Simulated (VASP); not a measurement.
Output of a VASP run:

OSZICAR:
```
       N       E                     dE             d eps       ncg     rms          rms(c)
DAV:   1     0.200282814299E+03    0.20028E+03   -0.95087E+03    32   0.120E+03
DAV:   2     0.965022855004E+01   -0.19063E+03   -0.18912E+03    40   0.340E+02
DAV:   3    -0.877237763707E+01   -0.18423E+02   -0.17176E+02    56   0.929E+01
DAV:   4    -0.913149587172E+01   -0.35912E+00   -0.35792E+00    32   0.154E+01
DAV:   5    -0.915556032407E+01   -0.24064E-01   -0.24063E-01    48   0.317E+00    0.137E+01
DAV:   6    -0.157578663266E+02   -0.66023E+01   -0.14495E+02    40   0.450E+01    0.345E+01
DAV:   7    -0.684046707849E+01    0.89174E+01   -0.15756E+02    40   0.498E+01    0.924E+00
DAV:   8    -0.545554887493E+01    0.13849E+01   -0.27879E+00    40   0.120E+01    0.534E+00
DAV:   9    -0.497324228029E+01    0.48231E+00   -0.14502E+00    40   0.821E+00    0.414E+00
DAV:  10    -0.493683145895E+01    0.36411E-01   -0.39789E-02    32   0.200E+00    0.196E+00
DAV:  11    -0.621134687860E+01   -0.12745E+01   -0.12438E+01    40   0.444E+00    0.286E+01
DAV:  12    -0.499498313311E+01    0.12164E+01   -0.19551E+01    40   0.644E+00    0.337E+00
DAV:  13    -0.507110509671E+01   -0.76122E-01   -0.21874E-02    40   0.127E+00    0.339E+00
DAV:  14    -0.505176960914E+01    0.19335E-01   -0.23782E-03    40   0.376E-01    0.341E+00
DAV:  15    -0.499399003364E+01    0.57780E-01   -0.20995E-02    40   0.103E+00    0.204E+00
DAV:  16    -0.499958006969E+01   -0.55900E-02   -0.13723E-03    32   0.425E-01    0.226E+00
DAV:  17    -0.499016506919E+01    0.94150E-02   -0.99168E-04    48   0.271E-01    0.164E+00
DAV:  18    -0.499004696073E+01    0.11811E-03   -0.42038E-04    32   0.238E-01    0.165E+00
DAV:  19    -0.498763820582E+01    0.24088E-02   -0.39901E-04    48   0.113E-01    0.142E+00
DAV:  20    -0.498633050098E+01    0.13077E-02   -0.13582E-04    40   0.108E-01    0.132E+00
DAV:  21    -0.498681617193E+01   -0.48567E-03   -0.26742E-04    48   0.135E-01    0.123E+00
DAV:  22    -0.498806371267E+01   -0.12475E-02   -0.14079E-03    48   0.326E-01    0.950E-01
DAV:  23    -0.498921930841E+01   -0.11556E-02   -0.55951E-03    48   0.638E-01    0.438E-01
DAV:  24    -0.498958439746E+01   -0.36509E-03   -0.21246E-03    48   0.382E-01    0.199E-01
DAV:  25    -0.498963870472E+01   -0.54307E-04   -0.44933E-04    56   0.167E-01    0.122E-01
DAV:  26    -0.498963512263E+01    0.35821E-05   -0.20013E-05    40   0.373E-02    0.732E-02
DAV:  27    -0.498964278608E+01   -0.76634E-05   -0.14735E-05    48   0.313E-02    0.711E-02
DAV:  28    -0.498964058763E+01    0.21984E-05   -0.34342E-05    48   0.549E-02    0.769E-02
DAV:  29    -0.498963087320E+01    0.97144E-05   -0.64707E-06    40   0.212E-02    0.143E-02
DAV:  30    -0.498963879715E+01   -0.79240E-05   -0.23994E-06    32   0.207E-02    0.595E-03
DAV:  31    -0.498963876381E+01    0.33342E-07   -0.45336E-07    16   0.641E-03
   1 F= -.49896388E+01 E0= -.49786282E+01  d E =-.330317E-01
```

### OUTCAR
```
------------------------ aborting loop because EDIFF is reached ----------------------------------------
  FORCE on cell =-STRESS in cart. coord.  units (eV):
  Direction    XX          YY          ZZ          XY          YZ          ZX
  --------------------------------------------------------------------------------------
  Total       20.1695527     20.1695536      9.1989742      0.0000000      0.0000000      0.0000000
  in kB      495.4447271    495.4447499    225.9635281      0.0000000      0.0000000      0.0000000
  external PRESSURE =     405.6176684 kB  Pullay stress =       0.0000000 kB
  volume of cell :       65.22
      direct lattice vectors                 reciprocal lattice vectors
     1.770000000 -3.065730000  0.000000000     0.282485876 -0.163093293  0.000000000
     1.770000000  3.065730000  0.000000000     0.282485876  0.163093293  0.000000000
     0.000000000  0.000000000  6.010000000     0.000000000  0.000000000  0.166389351
  FREE ENERGIE OF THE ION-ELECTRON SYSTEM (eV)
  ---------------------------------------------------
  free  energy   TOTEN  =        -4.9896387638 eV

  energy  without entropy=       -4.9566070390  energy(sigma->0) =       -4.97862819
```
(Selected blocks of OUTCAR.)

File POSCAR:
```
TiSe2
1
    1.7700000000    -3.0657300000     0.0000000000
    1.7700000000     3.0657300000     0.0000000000
    0.0000000000     0.0000000000     6.0100000000
Ti Se
1 2
Direct
  0.0000000000   0.0000000000   0.0000000000
  0.3333330000   0.6666670000   0.2550000000
  0.6666670000   0.3333330000   0.7450000000
```

Q: Write an INCAR and KPOINTS that could have produced this output.

A: One answer among several that fit: the input of the run itself, PBE GGA, plane waves, VASP's PBE PAW potentials (set 64).

**KPOINTS**
```
Automatic mesh
0
Gamma
1 1 1
0 0 0
```

**INCAR**
```
ENCUT = 400   # plane-wave cut-off (eV)
ISMEAR = 1
EDIFF = 1E-6   # SCF stop (eV)
PREC = Accurate
SIGMA = 0.1
SYSTEM = TiSe2
LWAVE = .FALSE.
LASPH = .TRUE.   # aspherical one-centre terms
LREAL = .FALSE.   # projection in real space or not
GGA = PE   # PBE
ISIF = 2   # forces and stress, cell fixed
NELM = 100   # most electronic steps
LMAXMIX = 4   # l cut-off of mixed one-centre charges
ALGO = Normal   # blocked Davidson
LCHARG = .FALSE.
```

POTCAR, in this order: Ti_sv Se (PBE.64 set). Program: vasp_std.

The compound is TiSe2 in the 1T layered structure. The cell was not relaxed at this level. The k-mesh is coarse (spacing up to 2.05 per Å, 2π included), so the numbers may not be converged in it. The run is one of a series of settings (KPOINTS 1×1×1 Γ-centred mesh against the base run), some of them coarse on purpose.
